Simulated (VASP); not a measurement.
```
Fe
1.0
   -1.36034     1.36034     1.36034
    1.36034    -1.36034     1.36034
    1.36034     1.36034    -1.36034
Fe
1
Direct
  0.00000   0.00000   0.00000
```
Starting moments (μB, in the order of the record's atoms Fe): 2.2.

These are PBE GGA, VASP's PBE PAW potentials (set 64) (plane waves; VASP) values and carry that method's errors. Numerical set-up: 500 eV cut-off, 19×19×19 Γ-centred mesh, first-order Methfessel-Paxton smearing of 0.10 eV, potentials Fe.

Energy and stress use the plane-wave basis of the starting cell.

### Question
The ions, cell shape and volume at an external pressure of 45.0 GPa are relaxed. Give the cell that the relaxation ends in.

### Answer

```
Fe
1.0
   -1.34144     1.34144     1.34144
    1.34144    -1.34144     1.34144
    1.34144     1.34144    -1.34144
Fe
1
Direct
  0.00000   0.00000   0.00000
```
Space group Im-3m (229), at a tolerance of 0.03 Å. The cell ends with 1.88 μB, on the sites 1.85 μB.

### Question
How do energy and volume change from the first to the last step?

### Answer
The energy (σ→0) changes by +95.8 meV/atom and the volume by -4.1 %, in 4 ionic steps.

```tsv
step	E(σ→0) (eV)	max force (eV/Å)	pressure (GPa)	volume (Å³)
1	-8.1337	0.000	29.96	10.07
2	-7.6636	0.000	92.03	8.75
3	-8.0414	0.000	44.43	9.67
4	-8.0380	0.000	45.07	9.66
```

The compound is Fe in the bcc structure. This run relaxes it, ferromagnetic, under an external pressure of 45 GPa, where real iron is hcp: the bcc cell is a hypothetical one held by symmetry, not the stable phase. Symmetry was kept, so distortions that lower it aren't found.
